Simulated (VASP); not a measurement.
# PrScO (P4mm) in VASP: notebook

PrScO is run at these levels: PBE; tasks: relaxation of cell and atoms.

Everything below comes from runs of VASP 6.6.1. Logs are shortened: lines on timing, memory, paths and dates and some standing lists are left out, and cuts for length are marked.

## Step 1: The cell of the first run

The structure is tetragonal, space group P4mm (No. 99). Conventional cell: a = 3.605 Å, b = 3.605 Å, c = 5.228 Å, α = 90.00°, β = 90.00°, γ = 90.00°. Pr (site symmetry 4mm) has 4 O at 2.56 Å and 4 Sc at 2.93 Å within 3.4 Å. Sc (site symmetry 4mm) has 1 O at 1.69 Å within 2.2 Å. Within 2.2 Å of O (site symmetry 4mm) lie 1 Sc at 1.69 Å.

The cell was built from a structure type or drawn by symmetry, and may not be a known phase.

## Step 2: Relaxation of cell and atoms, PBE

Contents of INCAR:

```
  PREC = Accurate
  ENCUT = 600
  EDIFF = 1E-7
  ISMEAR = 0
  SIGMA = 0.2
  LREAL = False
  LASPH = True
  NELM = 200
  ALGO = Normal
  ISIF = 3
  LWAVE = False
  LCHARG = False
  GGA = PE
  IBRION = 2
  NSW = 36
  EDIFFG = -0.08
  GGA_COMPAT = False
  NELMIN = 4
  LMAXMIX = 6
```

Contents of KPOINTS:

```
regular mesh
0
Gamma
  5 5 4
```

Contents of POSCAR:

```
PrScO
1.0
    3.6051918100      0.0000000000      0.0000000000
    0.0000000000      3.6051918100      0.0000000000
    0.0000000000      0.0000000000      5.2283405700
Pr Sc O
1 1 1
Direct
    0.0000000000      0.0000000000      0.6412142600
    0.5000000000      0.5000000000      0.3656295000
    0.5000000000      0.5000000000      0.6885657200
```

Potentials or basis: VASP PAW PBE potentials, release 64 (Pr_3, Sc_sv, O), 4f in core.

Run with:

```
$ cat potpaw_PBE.64/Pr_3/POTCAR potpaw_PBE.64/Sc_sv/POTCAR potpaw_PBE.64/O/POTCAR > POTCAR
$ mpirun -np 1 vasp_std > vasp.out
```

OUTCAR:

```text
PREC = Accurate
   ENCUT = 600
   EDIFF = 1E-7
   ISMEAR = 0
   LREAL = False
   LASPH = True
   NELM = 200
   ISIF = 3
   GGA = PE
   IBRION = 2
   NSW = 36
   EDIFFG = -0.08
   NELMIN = 4

 ion  position               nearest neighbor table
   1  0.000  0.000  0.641-   3 2.56   3 2.56   3 2.56   3 2.56   2 2.93   2 2.93   2 2.93   2 2.93

   2  0.500  0.500  0.366-   3 1.69   1 2.93   1 2.93   1 2.93   1 2.93
   3  0.500  0.500  0.689-   2 1.69   1 2.56   1 2.56   1 2.56   1 2.56

  LATTYP: Found a simple tetragonal cell.
 ALAT       =     3.6051918100
 C/A-ratio  =     1.4502253543

  Lattice vectors:

 A1 = (   3.6051918100,   0.0000000000,   0.0000000000)
 A2 = (   0.0000000000,   3.6051918100,   0.0000000000)
 A3 = (   0.0000000000,   0.0000000000,   5.2283405700)

Analysis of symmetry for initial positions (statically):
=====================================================================
 Subroutine PRICEL returns:
 Original cell was already a primitive cell.

 Routine SETGRP: Setting up the symmetry group for a
 simple tetragonal supercell.

 Subroutine GETGRP returns: Found  8 space group operations
 (whereof  8 operations were pure point group operations)
 out of a pool of 16 trial point group operations.

The static configuration has the point symmetry C_4v.

Analysis of symmetry for dynamics (positions and initial velocities):
=====================================================================
 Subroutine PRICEL returns:
 Original cell was already a primitive cell.

 Routine SETGRP: Setting up the symmetry group for a
 simple tetragonal supercell.

 Subroutine GETGRP returns: Found  8 space group operations
 (whereof  8 operations were pure point group operations)
 out of a pool of 16 trial point group operations.

The dynamic configuration has the point symmetry C_4v.

 Subroutine INISYM returns: Found  8 space group operations
 (whereof  8 operations are pure point group operations),
 and found     1 'primitive' translations

----------------------------------------------------------------------------------------

                                     Primitive cell

  volume of cell :      67.9549

  direct lattice vectors                    reciprocal lattice vectors
     3.605191810  0.000000000  0.000000000     0.277377752  0.000000000  0.000000000
     0.000000000  3.605191810  0.000000000     0.000000000  0.277377752  0.000000000
     0.000000000  0.000000000  5.228340570     0.000000000  0.000000000  0.191265276

  length of vectors
     3.605191810  3.605191810  5.228340570     0.277377752  0.277377752  0.191265276

  position of ions in fractional coordinates (direct lattice)
     0.000000000  0.000000000  0.641214260
     0.500000000  0.500000000  0.365629500
     0.500000000  0.500000000  0.688565720

  ion indices of the primitive-cell ions
   primitive index   ion index
                 1           1
                 2           2
                 3           3

----------------------------------------------------------------------------------------

 KPOINTS: regular mesh

Automatic generation of k-mesh.
 Grid dimensions read from file:
 generate k-points for:    5    5    4

 Generating k-lattice:

  Cartesian coordinates                     Fractional coordinates (reciprocal lattice)
     0.055475550  0.000000000  0.000000000     0.200000000  0.000000000  0.000000000
     0.000000000  0.055475550  0.000000000     0.000000000  0.200000000  0.000000000
     0.000000000  0.000000000  0.047816319     0.000000000  0.000000000  0.250000000

  Length of vectors
     0.055475550  0.055475550  0.047816319

  Shift w.r.t. Gamma in fractional coordinates (k-lattice)
     0.000000000  0.000000000  0.000000000

 Subroutine IBZKPT returns following result:
 ===========================================

 Found     18 irreducible k-points:

 Following reciprocal coordinates:
            Coordinates               Weight
  0.000000  0.000000  0.000000      1.000000
  0.200000  0.000000  0.000000      4.000000
  0.400000  0.000000  0.000000      4.000000
  0.200000  0.200000  0.000000      4.000000
  0.400000  0.200000  0.000000      8.000000
  0.400000  0.400000  0.000000      4.000000
[... 10 lines left out ...]
  0.400000  0.200000  0.500000      8.000000
  0.400000  0.400000  0.500000      4.000000
   k-points           NKPTS =     18   k-points in BZ     NKDIM =     18   number of bands    NBANDS=     18
   number of dos      NEDOS =    301   number of ions     NIONS =      3
   total plane-waves  NPLWV =  37800
   dimension x,y,z NGX =    30 NGY =   30 NGZ =   42
   dimension x,y,z NGXF=    60 NGYF=   60 NGZF=   84
   ions per type =               1   1   1
   NGX,Y,Z   is equivalent  to a cutoff of  13.83, 13.83, 13.35 a.u.
   NGXF,Y,Z  is equivalent  to a cutoff of  27.67, 27.67, 26.71 a.u.
 SYSTEM =  unknown system
   PREC   = accura    normal or accurate (medium, high low for compatibility)
   ISTART =      0    job   : 0-new  1-cont  2-samecut
   ICHARG =      2    charge: 1-file 2-atom 10-const
   ISPIN  =      1    spin polarized calculation?
   LNONCOLLINEAR =      F non collinear calculations
   LSORBIT =      F    spin-orbit coupling
   LASPH  =      T    aspherical Exc in radial PAW
   ENCUT  =  600.0 eV  44.10 Ry    6.64 a.u.   7.20  7.20 10.44*2*pi/ulx,y,z
   NELM   =    200;   NELMIN=  4; NELMDL= -5     # of ELM steps
   EDIFF  = 0.1E-06   stopping-criterion for ELM
   LREAL  =      F    real-space projection
   EDIFFG = -.8E-01   stopping-criterion for IOM
   NSW    =     36    number of steps for IOM
   IBRION =      2    ionic relax: 0-MD 1-quasi-New 2-CG
   NFREE  =      1    steps in history (QN), initial steepest desc. (CG)
   ISIF   =      3    stress and relaxation
   ISYM   =      2    0-nonsym 1-usesym 2-fastsym
   POTIM  = 0.5000    time-step for ionic-motion
   TEBEG  =    0.0;   TEEND  =   0.0 temperature during run
   PSTRESS=    0.0 pullay stress
   NELECT =      28.0000    total number of electrons
   NUPDOWN=      -1.0000    fix difference up-down
   EMIN   =  10.00;   EMAX   =-10.00  energy-range for DOS
   EFERMI =   0.00;   METHOD = LEGACY
   ISMEAR =     0;   SIGMA  =   0.20  broadening in eV -4-tet -1-fermi 0-gaus
   EFERMI_NEDOS =   21; number of points for ismear=-14 and -15
   IALGO  =     38    algorithm
   IMIX   =      4    mixing-type and parameters
     AMIX     =   0.40;   BMIX     =  1.00
     AMIX_MAG =   1.60;   BMIX_MAG =  1.00
  volume/ion in A,a.u.               =      22.65       152.86
  Fermi-wavevector in a.u.,A,eV,Ry     =   1.218206  2.302075 20.191388  1.484025
  Thomas-Fermi vector in A             =   2.353500
   LORBIT       =      0    0 simple, 1 ext, 2 COOP (PROOUT), +10 PAW based schemes
   GGA     = PE    functional components
   LHFCALC =     F    Hartree Fock is set to
   AEXX    =    0.0000 exact exchange contribution
   IVDW    =     0    specifies the selected vdW correction
   LEPSILON=     F    determine dielectric tensor
   LRPA    =     F    only Hartree local field effects (RPA)
 conjugate gradient relaxation of ions
 non-spin polarized calculation
 Gauss-broadening in eV      SIGMA  =   0.20
  energy-cutoff  :      600.00
  volume of cell :       67.95
 maximum number of plane-waves:      2281
 NGX is ok and might be reduce to    30
   NGX = 15   NGY = 15   NGZ = 21

--------------------------------------- Ionic step        1  -------------------------------------------

 number of electron      27.9999999 magnetization

 Free energy of the ion-electron system (eV)
  ---------------------------------------------------
  ext. energy  EPLUGINS =         0.00000000
  ---------------------------------------------------
  free energy    TOTEN  =       -18.94371624 eV

  energy without entropy =      -18.91221328  energy(sigma->0) =      -18.92796476

------------------------ aborting loop because EDIFF is reached ----------------------------------------

  FORCE on cell =-STRESS in cart. coord.  units (eV):
  Direction    XX          YY          ZZ          XY          YZ          ZX
  --------------------------------------------------------------------------------------
  -------------------------------------------------------------------------------------
  Total        4.2956435      4.2956435     13.4439242      0.0000000      0.0000000      0.0000000
  in kB      101.2787184    101.2787184    316.9684360      0.0000000      0.0000000      0.0000000
  external PRESSURE =     173.1752909 kB  Pullay stress =       0.0000000 kB
[... 92 lines left out ...]
  FREE ENERGIE OF THE ION-ELECTRON SYSTEM (eV)
  ---------------------------------------------------
  free  energy   TOTEN  =       -19.3385459662 eV

  energy  without entropy=      -19.2328359590  energy(sigma->0) =      -19.28569096

 E-fermi :   3.2803     XC(G=0):  -9.2714

 val. band max:        3.0898022372   @ k =   0.4000   0.4000   0.0000
 cond. band min:       3.3545424393   @ k =   0.4000   0.4000   0.5000
 fundamental gap:      0.2647402021
 Fermi energy:         3.2803246795

 k-point     1 :       0.0000    0.0000    0.0000
  band No.  band energies     occupation
      1     -46.5381      2.00000
      2     -33.1456      2.00000
      3     -25.3749      2.00000
      4     -25.1023      2.00000
      5     -25.1023      2.00000
      6     -15.5401      2.00000
[... 355 lines left out ...]
      5     -25.1586      2.00000
      6     -16.0421      2.00000
[... 10 lines left out ...]
     17       4.9107      0.00000
     18       5.9196      0.00000

 E-fermi :   3.5663     XC(G=0):  -9.4990

 val. band max:        3.3280628436   @ k =   0.4000   0.2000   0.0000
 cond. band min:       3.6448006202   @ k =   0.4000   0.4000   0.5000
 fundamental gap:      0.3167377766
 Fermi energy:         3.5663412119

 k-point     1 :       0.0000    0.0000    0.0000
  band No.  band energies     occupation
      1     -46.2220      2.00000
      2     -32.8261      2.00000
      3     -25.0770      2.00000
      4     -24.7748      2.00000
      5     -24.7748      2.00000
      6     -15.2954      2.00000
[... 355 lines left out ...]
      5     -24.8366      2.00000
      6     -15.9012      2.00000
[... 10 lines left out ...]
     17       5.1906      0.00000
     18       6.4893      0.00000

[... ionic steps 4 to 20 ...]

--------------------------------------- Ionic step       21  -------------------------------------------

 number of electron      27.9999994 magnetization

------------------------ aborting loop because EDIFF is reached ----------------------------------------
[... 69 lines left out ...]
--------------------------------------- Ionic step       23  -------------------------------------------

 number of electron      27.9999995 magnetization

 Free energy of the ion-electron system (eV)
  ---------------------------------------------------
  ext. energy  EPLUGINS =         0.00000000
  ---------------------------------------------------
  free energy    TOTEN  =       -21.88268171 eV

  energy without entropy =      -21.84952418  energy(sigma->0) =      -21.86610295

 E-fermi :   4.8817     XC(G=0): -10.5257

 val. band max:        4.7218367711   @ k =   0.4000   0.2000   0.5000
 cond. band min:       4.9293433758   @ k =   0.4000   0.2000   0.0000
 fundamental gap:      0.2075066048
 Fermi energy:         4.8817247195

 k-point     1 :       0.0000    0.0000    0.0000
  band No.  band energies     occupation
      1     -44.7429      2.00000
      2     -31.4627      2.00000
      3     -23.4824      2.00000
      4     -23.3526      2.00000
      5     -23.3526      2.00000
      6     -14.6732      2.00000
[... 397 lines left out ...]
  FREE ENERGIE OF THE ION-ELECTRON SYSTEM (eV)
  ---------------------------------------------------
  free  energy   TOTEN  =       -21.8826817136 eV

  energy  without entropy=      -21.8495241774  energy(sigma->0) =      -21.86610295

 reached required accuracy - stopping structural energy minimisation
```

It took 8.5 min on 1 thread of Intel Xeon Platinum 8488C (Sapphire Rapids), shared host; peak memory 0.22 GiB.

Results:

* Free energy: -21.8827 eV
* Relaxed volume: 19.58 Å³/atom
* Relaxed cell: a = 3.714 Å, b = 3.714 Å, c = 4.257 Å, α = 90.00°, β = 90.00°, γ = 90.00°
* Space group after relaxing (to 0.1 Å): P4/mmm (No. 123)
* Energy gained by relaxing: 979.7 meV/atom
* Ionic steps: 23
* Pressure after relaxing: -0.1 GPa
* Largest force after relaxing: 0.015 eV/Å
* Band gap on the k mesh: zero (bands 14 and 15 overlap by 1.05 eV)

Forces in eV/Å, atoms in the order of the input:
```
Pr   0.000  0.000  0.015
Sc   0.000  0.000 -0.008
O    0.000  0.000 -0.007
```

The path:
| step | energy change (eV) | largest force (eV/Å) | pressure (GPa) | volume (Å³) |
| --- | --- | --- | --- | --- |
| 1 | 0.0000 | 10.2662 | 17.32 | 67.95 |
| 2 | 0.1040 | 0.8328 | -12.98 | 94.46 |
| 3 | -0.3948 | 1.0920 | -11.93 | 88.73 |
| 4 | -0.7707 | 1.3787 | -10.71 | 84.45 |
| 5 | -1.3706 | 1.8401 | -5.28 | 75.95 |
| 6 | -1.3471 | 2.6386 | 0.70 | 71.89 |
| 7 | -1.4084 | 2.1141 | -3.43 | 74.38 |
| 8 | -1.4101 | 2.2048 | -2.77 | 73.92 |
| 9 | -1.7250 | 1.4248 | -2.22 | 70.93 |
| 10 | -2.0750 | 0.9460 | 1.14 | 64.51 |
| 11 | -2.1210 | 1.1672 | 3.40 | 62.00 |
| 12 | -2.3832 | 0.8482 | -1.67 | 63.19 |
| 13 | -2.4532 | 1.3957 | -5.73 | 64.89 |
| 14 | -2.4928 | 0.9576 | -4.66 | 64.23 |
| 15 | -2.6621 | 1.7543 | 0.89 | 59.27 |
| 16 | -2.6631 | 1.7264 | 0.44 | 59.54 |
| 17 | -2.7942 | 1.2188 | 3.18 | 57.64 |
| 18 | -2.7966 | 1.2483 | 2.64 | 57.84 |
| 19 | -2.8969 | 0.5529 | -2.16 | 60.27 |
| 20 | -2.8978 | 0.4953 | -2.56 | 60.51 |
| 21 | -2.9377 | 0.1337 | 0.09 | 58.64 |
| 22 | -2.9381 | 0.0959 | 0.44 | 58.42 |
| 23 | -2.9390 | 0.0155 | -0.06 | 58.73 |

Final structure:
```
Pr Sc O
1.0
     3.71431    0.00000    0.00000
     0.00000    3.71431    0.00000
     0.00000    0.00000    4.25671
Pr Sc O
1 1 1
Cartesian
  0.0000 3.7143 3.1131
  1.8572 1.8572 0.9876
  1.8572 1.8572 3.1162
```

Levels at points of the mesh, in eV from the Fermi level:
| k point | band 12 | band 13 | band 14 | band 15 | band 16 | band 17 |
| --- | --- | --- | --- | --- | --- | --- |
| (0.00, 0.00, 0.00) | -4.36 | -3.51 | -1.77 | 1.00 | 1.00 | 1.84 |
| (0.00, 0.00, 0.50) | -4.65 | -1.52 | -0.59 | 0.25 | 1.70 | 2.13 |

Caveat: the electronic state changed during the relaxation; a cell axis changed by over 15 % at a fixed basis, so the end point is rough; spin-orbit coupling is left out, which moves the levels of the heavy elements; the 4f electrons are frozen in the core, so they carry no moment and show no levels; the run has no spin polarisation. Spin polarisation is off, so any magnetic state and its effect on volume and gap are missing.

## Step 3: Relaxation of cell and atoms, PBE

This run uses another cell than the first one, of 23.03 Å³/atom.

Contents of INCAR:

```
SYSTEM = PrScO
PREC = Accurate
ENCUT = 600
EDIFF = 1E-7
ISMEAR = 0
SIGMA = 0.2
LREAL = .False.
LASPH = .True.
NELM = 200
ALGO = Normal
ISIF = 3
LWAVE = .False.
LCHARG = .False.
GGA = PE
IBRION = 2
NSW = 36
EDIFFG = -0.08
GGA_COMPAT = .False.
NELMIN = 4
LMAXMIX = 6
```

Contents of KPOINTS:

```
regular mesh
0
Gamma
  5 5 4
  0 0 0
```

Contents of POSCAR:

```
PrScO
1.0
    3.8657499600      0.0000000000      0.0000000000
    0.0000000000      3.8657499600      0.0000000000
    0.0000000000      0.0000000000      4.6239593100
Pr Sc O
1 1 1
Direct
    0.5000000000      0.5000000000      0.6375077500
    0.0000000000      0.0000000000      0.4401481800
    0.0000000000      0.0000000000      0.0616634100
```

Potentials or basis: VASP PAW PBE potentials, release 64 (Pr_3, Sc_sv, O), 4f in core.

Run with:

```
$ cat potpaw_PBE.64/Pr_3/POTCAR potpaw_PBE.64/Sc_sv/POTCAR potpaw_PBE.64/O/POTCAR > POTCAR
$ mpirun -np 1 vasp_std > vasp.out
```

Run time: 8.4 min. Hardware: 1 thread of Intel Xeon Platinum 8488C (Sapphire Rapids), shared host; peak memory 0.23 GiB.

The run converged. Its results:

```
Free energy                           : -21.8848 eV
Relaxed volume                        : 19.58 Å³/atom
Relaxed cell                          : a = 3.720 Å, b = 3.720 Å, c = 4.246 Å, α = 90.00°, β = 90.00°, γ = 90.00°
Space group after relaxing (to 0.1 Å) : P4/mmm (No. 123)
Energy gained by relaxing             : 1658.1 meV/atom
Ionic steps                           : 26
Pressure after relaxing               : 0.0 GPa
Largest force after relaxing          : 0.060 eV/Å
Band gap on the k mesh                : zero (bands 14 and 15 overlap by 1.03 eV)
```

Forces on the atoms (eV/Å):
```
Pr   0.000  0.000 -0.060
Sc   0.000  0.000  0.015
O    0.000  0.000  0.045
```

Stress tensor (GPa, compression positive):
```
-0.11  0.00  0.00
 0.00 -0.11  0.00
 0.00  0.00  0.19
```

The path:
```tsv
step	energy change (eV)	largest force (eV/Å)	pressure (GPa)	volume (Å³)
1	0.0000	4.0314	10.19	69.10
2	-0.7112	2.0829	-5.99	84.75
3	-0.7407	2.0338	-3.89	81.10
4	-1.7992	1.9458	-4.68	83.44
5	-2.1447	4.4449	0.39	84.31
6	-2.1657	3.9193	-1.28	84.27
7	-2.5209	1.4538	-0.20	84.94
8	-2.5241	1.4769	-0.52	84.90
9	-2.8549	1.5855	-3.79	84.40
10	-3.1657	1.6694	-7.43	83.28
11	-3.5532	1.2368	-10.93	80.00
12	-3.8729	1.1671	-9.97	75.82
13	-4.5094	1.8582	-2.55	63.87
14	-4.5162	2.0698	0.97	61.16
15	-4.5232	1.9745	-0.66	62.32
16	-4.6080	1.5351	-1.09	61.60
17	-4.7648	0.6829	-1.05	59.49
18	-4.6906	0.8210	5.58	55.40
19	-4.8015	0.2753	0.13	58.14
20	-4.9153	0.1749	0.90	57.52
21	-4.9455	0.3351	2.31	57.02
22	-4.9676	0.2142	-0.18	58.63
23	-4.9686	0.1911	-0.76	59.05
24	-4.9733	0.1197	-0.12	58.79
25	-4.9735	0.1002	0.07	58.72
26	-4.9742	0.0601	-0.01	58.75
```

Final structure:
```
Pr Sc O
1.0
     3.71954    0.00000    0.00000
     0.00000    3.71954    0.00000
     0.00000    0.00000    4.24617
Pr Sc O
1 1 1
Cartesian
  1.8598 1.8598 3.7437
  0.0000 0.0000 1.6102
  0.0000 0.0000 3.7300
```

Levels at points of the mesh, in eV from the Fermi level:
```csv
k point,band 10,band 11,band 12,band 13,band 14,band 15,band 16,band 17,band 18
"(0.00, 0.00, 0.00)",-4.51,-4.37,-4.37,-3.51,-1.78,1.00,1.00,1.82,1.91
"(0.00, 0.00, 0.50)",-6.19,-4.66,-4.66,-1.51,-0.59,0.26,1.68,2.11,2.11
```

Caveat: the electronic state changed during the relaxation; spin-orbit coupling is left out, which moves the levels of the heavy elements; the 4f electrons are frozen in the core, so they carry no moment and show no levels; the run has no spin polarisation; the relaxation stopped at a loose force limit of 0.08 eV/Å, so its end isn't a converged minimum.
